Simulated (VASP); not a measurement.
Level of theory: LDA (Ceperley-Alder, Perdew-Zunger), VASP's LDA PAW potentials (set 64) (plane waves; VASP).

A VASP calculation is set up with these files.

INCAR:
```
ALGO = Normal
EDIFF = 1E-6
ENCUT = 240
ISIF = 2
ISMEAR = -1
LASPH = .TRUE.
LCHARG = .FALSE.
LMAXMIX = 4
LREAL = .FALSE.
LWAVE = .FALSE.
NELM = 100
PREC = Accurate
SIGMA = 0.136
SYSTEM = SnS
```

### KPOINTS
```
Automatic mesh
0
gamma
 2 2 2
0.5 0.5 0.5
```

File POSCAR:
```
SnS
1
   11.5708750000     0.0000000000     0.0000000000
    0.0000000000     4.0189830000     0.0000000000
    0.0000000000     0.0000000000     4.6039750000
Sn S
4 4
Direct
  0.6216300000   0.2500000000   0.3695400000
  0.3783700000   0.7500000000   0.6304600000
  0.8783700000   0.7500000000   0.8695400000
  0.1216300000   0.2500000000   0.1304600000
  0.3475000000   0.2500000000   0.0106000000
  0.6525000000   0.7500000000   0.9894000000
  0.1525000000   0.7500000000   0.5106000000
  0.8475000000   0.2500000000   0.4894000000
```

POTCAR, in this order: Sn_d S (LDA.64 set). Program: vasp_std.

The resulting files:

OUTCAR:
```
 ion  position               nearest neighbor table
   1  0.622  0.250  0.370-   8 2.67   6 2.69   6 2.69   2 3.66   2 3.66
   2  0.378  0.750  0.630-   7 2.67   5 2.69   5 2.69   1 3.66   1 3.66
   3  0.878  0.750  0.870-   6 2.67   8 2.69   8 2.69   4 3.66   4 3.66
   4  0.122  0.250  0.130-   5 2.67   7 2.69   7 2.69   3 3.66   3 3.66
   5  0.347  0.250  0.011-   4 2.67   2 2.69   2 2.69
   6  0.653  0.750  0.989-   3 2.67   1 2.69   1 2.69
   7  0.153  0.750  0.511-   2 2.67   4 2.69   4 2.69
   8  0.847  0.250  0.489-   1 2.67   3 2.69   3 2.69
  LATTYP: Found a simple orthorhombic cell.
 ALAT       =     4.0189830000
 B/A-ratio  =     1.1455572218
 C/A-ratio  =     2.8790554725
 Subroutine PRICEL returns:
 Original cell was already a primitive cell.
 Subroutine GETGRP returns: Found  8 space group operations
The static configuration has the point symmetry S_2 .
 The point group associated with its full space group is D_2h.
The dynamic configuration has the point symmetry S_2 .
 Subroutine INISYM returns: Found  8 space group operations
 Subroutine IBZKPT returns following result:
 Found      1 irreducible k-points:

 Following reciprocal coordinates:
            Coordinates               Weight
  0.250000  0.250000  0.250000      8.000000
   k-points           NKPTS =      1   k-points in BZ     NKDIM =      1   number of bands    NBANDS=     48
   number of dos      NEDOS =    301   number of ions     NIONS =      8
   total plane-waves  NPLWV =  28800
   dimension x,y,z NGX =    60 NGY =   20 NGZ =   24
   dimension x,y,z NGXF=   120 NGYF=   40 NGZF=   48
   ions per type =               4   4
   PREC   = accura    normal or accurate (medium, high low for compatibility)
   ISTART =      0    job   : 0-new  1-cont  2-samecut
   ICHARG =      2    charge: 1-file 2-atom 10-const
   ISPIN  =      1    spin polarized calculation?
   LNONCOLLINEAR =      F non collinear calculations
   LSORBIT =      F    spin-orbit coupling
   INIWAV =      1    electr: 0-lowe 1-rand  2-diag
   ENCUT  =  240.0 eV  17.64 Ry    4.20 a.u.  14.62  5.08  5.82*2*pi/ulx,y,z
   NELM   =    100;   NELMIN=  2; NELMDL= -5     # of ELM steps
   EDIFF  = 0.1E-05   stopping-criterion for ELM
   LREAL  =      F    real-space projection
   NLSPLINE    = F    spline interpolate recip. space projectors
   LMAXMIX     =    4 max onsite mixed and CHGCAR
   VOSKOWN=      0    Vosko Wilk Nusair interpolation
   EDIFFG = 0.1E-04   stopping-criterion for IOM
   NSW    =      0    number of steps for IOM
   NBLOCK =      1;   KBLOCK =      1    inner block; outer block
   IBRION =     -1    ionic relax: 0-MD 1-quasi-New 2-CG
   NFREE  =      0    steps in history (QN), initial steepest desc. (CG)
   ISIF   =      2    stress and relaxation
   ISYM   =      2    0-nonsym 1-usesym 2-fastsym
   TEIN   =    0.0    initial temperature
   TEBEG  =    0.0;   TEEND  =   0.0 temperature during run
   SMASS  =  -3.00    Nose mass-parameter (am)
   PSTRESS=    0.0 pullay stress
   NELECT =      80.0000    total number of electrons
   EFERMI =   0.00;   METHOD = LEGACY
   ISMEAR =    -1;   SIGMA  =   0.14  broadening in eV -4-tet -1-fermi 0-gaus
   IALGO  =     38    algorithm
   LDIAG  =      T    sub-space diagonalisation (order eigenvalues)
   IMIX   =      4    mixing-type and parameters
     AMIX     =   0.40;   BMIX     =  1.00
     AMIX_MAG =   1.60;   BMIX_MAG =  1.00
     AMIN     =   0.10
   GGA     = CA    functional components
   VOSKOWN =     0    Vosko Wilk Nusair interpolation
   LHFCALC =     F    Hartree Fock is set to
   LHFONE  =     F    Hartree Fock one center treatment
   AEXX    =    0.0000 exact exchange contribution
   IVDW    =     0    specifies the selected vdW correction
   LEPSILON=     F    determine dielectric tensor
   LRPA    =     F    only Hartree local field effects (RPA)
  energy-cutoff  :      240.00
...
```

**OSZICAR**
```
       N       E                     dE             d eps       ncg     rms          rms(c)
DAV:   1     0.644326876093E+03    0.64433E+03   -0.25013E+04    96   0.129E+03
DAV:   2     0.482710490152E+02   -0.59606E+03   -0.57851E+03   112   0.392E+02
DAV:   3    -0.376111660135E+02   -0.85882E+02   -0.83543E+02   128   0.151E+02
DAV:   4    -0.412009249378E+02   -0.35898E+01   -0.35800E+01   112   0.328E+01
DAV:   5    -0.413139221997E+02   -0.11300E+00   -0.11295E+00   120   0.564E+00    0.107E+01
DAV:   6    -0.400005497729E+02    0.13134E+01   -0.30501E+00   136   0.735E+00    0.734E+00
DAV:   7    -0.399636019422E+02    0.36948E-01   -0.71878E-01   120   0.271E+00    0.281E+00
DAV:   8    -0.399500672529E+02    0.13535E-01   -0.67893E-02   136   0.145E+00    0.395E-01
DAV:   9    -0.399490819436E+02    0.98531E-03   -0.91534E-03   120   0.532E-01    0.176E-01
DAV:  10    -0.399490159966E+02    0.65947E-04   -0.88549E-04   112   0.139E-01    0.786E-02
DAV:  11    -0.399490457821E+02   -0.29786E-04   -0.22198E-04   128   0.579E-02    0.344E-02
DAV:  12    -0.399490313578E+02    0.14424E-04   -0.75080E-05   128   0.368E-02    0.133E-02
DAV:  13    -0.399490308655E+02    0.49227E-06   -0.11553E-05    96   0.190E-02    0.369E-03
DAV:  14    -0.399490306216E+02    0.24392E-06   -0.11521E-06    72   0.764E-03
   1 F= -.39949031E+02 E0= -.39948058E+02  d E =-.194584E-02
```

File OUTCAR:
```
------------------------ aborting loop because EDIFF is reached ----------------------------------------
  FORCE on cell =-STRESS in cart. coord.  units (eV):
  Direction    XX          YY          ZZ          XY          YZ          ZX
  --------------------------------------------------------------------------------------
  Total       -9.5118928     -9.8440977     -6.5041211      0.0000000      0.0000000      0.0000000
  in kB      -71.1806913    -73.6666923    -48.6725242      0.0000000      0.0000000      0.0000000
  external PRESSURE =     -64.5066359 kB  Pullay stress =       0.0000000 kB
  volume of cell :      214.10
      direct lattice vectors                 reciprocal lattice vectors
    11.570875000  0.000000000  0.000000000     0.086423888  0.000000000  0.000000000
     0.000000000  4.018983000  0.000000000     0.000000000  0.248819166  0.000000000
     0.000000000  0.000000000  4.603975000     0.000000000  0.000000000  0.217203612
  FREE ENERGIE OF THE ION-ELECTRON SYSTEM (eV)
  ---------------------------------------------------
  free  energy   TOTEN  =       -39.9490306216 eV

  energy  without entropy=      -39.9470847818  energy(sigma->0) =      -39.94805770
```
(Selected blocks of OUTCAR.)

At this cut-off the stress carries a Pulay error, which pulls relaxed volumes low.

The structure comes from a computed database's SnS entry; how it stands against other phases isn't given here. The cell was not relaxed at this level. The k-mesh is coarse (spacing up to 0.78 per Å, 2π included), so the numbers may not be converged in it. The run is one of a series of settings (ENCUT = 240, SIGMA = 0.136, KPOINTS 2×2×2 Γ-centred mesh shifted by (0.5, 0.5, 0.5) against the base run), some of them coarse on purpose.
